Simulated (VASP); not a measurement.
Data:

```yaml
crystal:
  lattice:
    - [1.25644, -2.17621, 0.00000]
    - [1.25644, 2.17621, 0.00000]
    - [0.00000, 0.00000, 7.64833]
  atoms:
    - { symbol: B, position: [0.33333, 0.66667, 0.25000] }
    - { symbol: B, position: [0.66667, 0.33333, 0.75000] }
    - { symbol: N, position: [0.66092, 0.33908, 0.25000] }
    - { symbol: N, position: [0.33333, 0.66667, 0.75000] }
```

The numbers are results of PBE GGA, VASP's PBE PAW potentials (set 64) (plane waves; VASP), not measurements. Numerical set-up: 600 eV cut-off, 10×10×4 Γ-centred mesh, Gaussian smearing of 0.050 eV, potentials B N.

Without a dispersion term in the relaxation, distances and binding between the weakly bound layers, chains or molecules are unreliable, and so is what depends on them.

Problem. What does the run give for the energy per atom (σ→0), largest force?

Solution. 
```json
{
  "energy per atom (σ→0)": "-8.799 eV/atom",
  "largest_force": "1.045 eV/Å"
}
```

Only differences to runs with the same potentials and settings are physical.

The compound is BN in the hex structure. This cell was strained or had an atom moved on purpose.
